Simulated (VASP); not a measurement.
## GeSb: single point with PBE+D3(BJ)

GeSb, a slab with vacuum:

```
Ge Sb
1.0
     4.04577    0.00000    0.00000
    -2.02289    3.50374    0.00000
     0.00000    0.00000   19.83420
Ge Sb
2 2
Direct
  0.33333 0.66667 0.26138
  0.66667 0.33333 0.22688
  0.66667 0.33333 0.61178
  0.33333 0.66667 0.52860
```

```json
{"Program": "VASP 6.6.1", "Task": "single point", "Functional": "PBE", "Dispersion": "D3(BJ)", "Potentials or basis": "VASP PAW PBE potentials, release 64 (Ge_d, Sb)", "Cutoff": "410 eV", "k mesh": "9 × 9 × 1", "Occupations": "gaussian, width 0.1 eV", "Spin": "no spin polarisation"}
```

```
Largest force              : 0.220 eV/Å
Band gap on the k mesh     : zero (filled and empty bands touch)
Dispersion energy per atom : -0.215 eV
```

Forces on the atoms (eV/Å):
```
Ge   0.000  0.000  0.024
Ge   0.000  0.000  0.038
Sb   0.000  0.000  0.158
Sb   0.000  0.000 -0.220
```

Levels at points of the mesh, in eV from the Fermi level:
```tsv
k point	band 16	band 17	band 18	band 19	band 20	band 21	band 22	band 23
(0.00, 0.00, 0.00)	-0.47	-0.47	-0.25	-0.25	0.47	1.41	2.41	2.56
```

Run time: 4.4 min on 1 thread of Intel(R) Xeon(R) Processor (Emerald Rapids), with other jobs on the host, peak memory 0.35 GiB.

Caveat: spin-orbit coupling is left out, which moves the levels of the heavy elements.
